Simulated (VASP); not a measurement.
Elastic constants (GPa) of a crystal from LDA (Ceperley-Alder, Perdew-Zunger), VASP's LDA PAW potentials (set 64) run with VASP:

```
       xx     yy     zz     yz     xz     xy
--  -----  -----  -----  -----  -----  -----
xx  681.1  192.9  259.4    0.0    0.0    0.0
yy  192.9  681.1  259.4    0.0    0.0    0.0
zz  259.4  259.4  809.1    0.0    0.0    0.0
yz    0.0    0.0    0.0  175.2    0.0    0.0
xz    0.0    0.0    0.0    0.0  175.2    0.0
xy    0.0    0.0    0.0    0.0    0.0  244.1
```

Finite-difference elastic constants of metals are sensitive to mesh and smearing; shear constants can be off by tens of GPa.

### Question
Work out the Voigt, Reuss and Hill moduli, Young's modulus and Poisson's ratio.

### Answer
All eigenvalues are positive (smallest 175.2 GPa), so the crystal is stable. K_V = (C11+C22+C33+2(C12+C13+C23))/9 = (2171.3 + 2×711.7)/9 = 399.4 GPa; G_V = (2171.3 − 711.7 + 3×594.5)/15 = 216.2 GPa. From the compliances, K_R = 393.6 GPa and G_R = 210.1 GPa. Hill: K = 396.5 GPa, G = 213.2 GPa, E = 9KG/(3K+G) = 542.3 GPa, ν = (3K−2G)/(2(3K+G)) = 0.272. K/G = 1.86, above Pugh's 1.75; universal anisotropy A^U = 0.16.

### Question
With a density of 9.34 g/cm³, what are the mean sound speeds?

### Answer
v_l = √((K+4G/3)/ρ) = 8.54 km/s and v_t = √(G/ρ) = 4.78 km/s. The crystal is MoN (space group P-6m2), hexagonal.

The structure comes from a computed database's MoN entry (P-6m2); how it stands against other phases isn't given here. It was relaxed first, which changed the volume by -5 %. The electron count is odd and the run is not spin-polarised, which forces a metal.
